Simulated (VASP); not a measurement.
Computed with vdW-DF2, VASP's PBE PAW potentials (set 64) (plane waves; VASP 6.6.1).

The input files of a VASP run:

**KPOINTS**
```
Automatic mesh
0
Gamma
9 9 9
0 0 0
```

### INCAR
```
SYSTEM = NaCl
PREC = Accurate
ENCUT = 520
EDIFF = 1E-7
NELM = 100
ALGO = Normal
LREAL = .FALSE.
LASPH = .TRUE.
ISMEAR = -5
GGA = ML
ZAB_VDW = -1.8867
LUSE_VDW = .TRUE.
AGGAC = 0.0
LWAVE = .FALSE.
LCHARG = .TRUE.
LORBIT = 11
NEDOS = 601
ISIF = 2
```

### POSCAR
```
NaCl
1
   -0.0000000000     2.8317689540     2.8317689540
    2.8317689540    -0.0000000000     2.8317689540
    2.8317689540     2.8317689540     0.0000000000
Na Cl
1 1
Direct
  0.0000000000   0.0000000000   0.0000000000
  0.5000000000   0.5000000000   0.5000000000
```

POTCAR, in this order: Na_pv Cl (PBE.64 set). Program: vasp_std.

What VASP printed:

File OUTCAR:
```
 ion  position               nearest neighbor table
   1  0.000  0.000  0.000-
   2  0.500  0.500  0.500-
  LATTYP: Found a face centered cubic cell.
 ALAT       =     5.6635379080
 Subroutine PRICEL returns:
 Original cell was already a primitive cell.
 Subroutine GETGRP returns: Found 48 space group operations
The static configuration has the point symmetry O_h .
The dynamic configuration has the point symmetry O_h .
 Subroutine INISYM returns: Found 48 space group operations
 Subroutine IBZKPT returns following result:
 Found     35 irreducible k-points:

 Following reciprocal coordinates:
            Coordinates               Weight
  0.000000  0.000000  0.000000      1.000000
  0.111111  0.000000  0.000000      8.000000
  0.222222  0.000000  0.000000      8.000000
  0.333333  0.000000  0.000000      8.000000
  0.444444  0.000000  0.000000      8.000000
  0.111111  0.111111  0.000000      6.000000
  0.222222  0.111111  0.000000     24.000000
  0.333333  0.111111  0.000000     24.000000
  0.444444  0.111111  0.000000     24.000000
 -0.444444  0.111111  0.000000     24.000000
 -0.333333  0.111111  0.000000     24.000000
 -0.222222  0.111111  0.000000     24.000000
 -0.111111  0.111111  0.000000     12.000000
  0.222222  0.222222  0.000000      6.000000
  0.333333  0.222222  0.000000     24.000000
  0.444444  0.222222  0.000000     24.000000
 -0.444444  0.222222  0.000000     24.000000
 -0.333333  0.222222  0.000000     24.000000
 -0.222222  0.222222  0.000000     12.000000
  0.333333  0.333333  0.000000      6.000000
  0.444444  0.333333  0.000000     24.000000
 -0.444444  0.333333  0.000000     24.000000
 -0.333333  0.333333  0.000000     12.000000
  0.444444  0.444444  0.000000      6.000000
 -0.444444  0.444444  0.000000     12.000000
  0.333333  0.222222  0.111111     24.000000
  0.444444  0.222222  0.111111     48.000000
 -0.444444  0.222222  0.111111     48.000000
  0.444444  0.333333  0.111111     24.000000
 -0.444444  0.333333  0.111111     48.000000
 -0.333333  0.333333  0.111111     48.000000
 -0.222222  0.333333  0.111111     24.000000
 -0.444444  0.444444  0.111111     24.000000
 -0.333333  0.444444  0.111111     24.000000
 -0.333333  0.444444  0.222222     24.000000
   k-points           NKPTS =     35   k-points in BZ     NKDIM =     35   number of bands    NBANDS=     11
   number of dos      NEDOS =    601   number of ions     NIONS =      2
   total plane-waves  NPLWV =  27000
   dimension x,y,z NGX =    30 NGY =   30 NGZ =   30
   dimension x,y,z NGXF=    60 NGYF=   60 NGZF=   60
   ions per type =               1   1
   PREC   = accura    normal or accurate (medium, high low for compatibility)
   ISTART =      0    job   : 0-new  1-cont  2-samecut
   ICHARG =      2    charge: 1-file 2-atom 10-const
   ISPIN  =      1    spin polarized calculation?
   LNONCOLLINEAR =      F non collinear calculations
   LSORBIT =      F    spin-orbit coupling
   INIWAV =      1    electr: 0-lowe 1-rand  2-diag
   ENCUT  =  520.0 eV  38.22 Ry    6.18 a.u.   7.45  7.45  7.45*2*pi/ulx,y,z
   NELM   =    100;   NELMIN=  2; NELMDL= -5     # of ELM steps
   EDIFF  = 0.1E-06   stopping-criterion for ELM
   LREAL  =      F    real-space projection
   NLSPLINE    = F    spline interpolate recip. space projectors
   LMAXMIX     =    2 max onsite mixed and CHGCAR
   VOSKOWN=      0    Vosko Wilk Nusair interpolation
   EDIFFG = 0.1E-05   stopping-criterion for IOM
   NSW    =      0    number of steps for IOM
   NBLOCK =      1;   KBLOCK =      1    inner block; outer block
   IBRION =     -1    ionic relax: 0-MD 1-quasi-New 2-CG
...
```

OSZICAR:
```
       N       E                     dE             d eps       ncg     rms          rms(c)
DAV:   1     0.995743787436E+02    0.99574E+02   -0.73439E+03   781   0.126E+03
DAV:   2     0.477260948712E+01   -0.94802E+02   -0.89002E+02   886   0.278E+02
DAV:   3    -0.356545893596E+01   -0.83381E+01   -0.82871E+01   929   0.819E+01
DAV:   4    -0.374397339326E+01   -0.17851E+00   -0.17827E+00   921   0.134E+01
DAV:   5    -0.374803271915E+01   -0.40593E-02   -0.40590E-02   959   0.195E+00    0.228E+00
DAV:   6    -0.346618286610E+01    0.28185E+00   -0.61570E-01   878   0.492E+00    0.154E+00
DAV:   7    -0.343839780709E+01    0.27785E-01   -0.10959E-01   886   0.231E+00    0.120E+00
DAV:   8    -0.343475638396E+01    0.36414E-02   -0.10297E-02   818   0.130E+00    0.195E-01
DAV:   9    -0.343472575793E+01    0.30626E-04   -0.57299E-04  1051   0.198E-01    0.750E-02
DAV:  10    -0.343477501794E+01   -0.49260E-04   -0.14077E-04   818   0.162E-01    0.182E-02
DAV:  11    -0.343477664012E+01   -0.16222E-05   -0.45784E-06   920   0.355E-02    0.875E-03
DAV:  12    -0.343477701195E+01   -0.37184E-06   -0.61224E-07   854   0.115E-02    0.383E-03
DAV:  13    -0.343477713843E+01   -0.12648E-06   -0.49547E-08   496   0.288E-03    0.794E-04
DAV:  14    -0.343477715779E+01   -0.19362E-07   -0.71464E-09   436   0.115E-03
   1 F= -.34347772E+01 E0= -.34347772E+01  d E =0.000000E+00
```

### OUTCAR
```
------------------------ aborting loop because EDIFF is reached ----------------------------------------
  FORCE on cell =-STRESS in cart. coord.  units (eV):
  Direction    XX          YY          ZZ          XY          YZ          ZX
  --------------------------------------------------------------------------------------
  Total        0.0239757      0.0239757      0.0239757      0.0000000      0.0000000     -0.0000000
  in kB        0.8458204      0.8458204      0.8458204      0.0000000      0.0000000     -0.0000000
  external PRESSURE =       0.8458204 kB  Pullay stress =       0.0000000 kB
  volume of cell :       45.42
      direct lattice vectors                 reciprocal lattice vectors
     0.000000000  2.831768954  2.831768954    -0.176568077  0.176568077  0.176568077
     2.831768954  0.000000000  2.831768954     0.176568077 -0.176568077  0.176568077
     2.831768954  2.831768954  0.000000000     0.176568077  0.176568077 -0.176568077
  FREE ENERGIE OF THE ION-ELECTRON SYSTEM (eV)
  ---------------------------------------------------
  free  energy   TOTEN  =        -3.4347771578 eV

  energy  without entropy=       -3.4347771578  energy(sigma->0) =       -3.43477716

 total charge

# of ion       s       p       d       tot
------------------------------------------
    1        0.044   5.976   0.000   6.020
    2        1.623   3.596   0.000   5.219
--------------------------------------------------
tot          1.667   9.572   0.000  11.239
```
(Selected blocks of OUTCAR.)

The compound is NaCl in the rock salt structure. It was relaxed first.
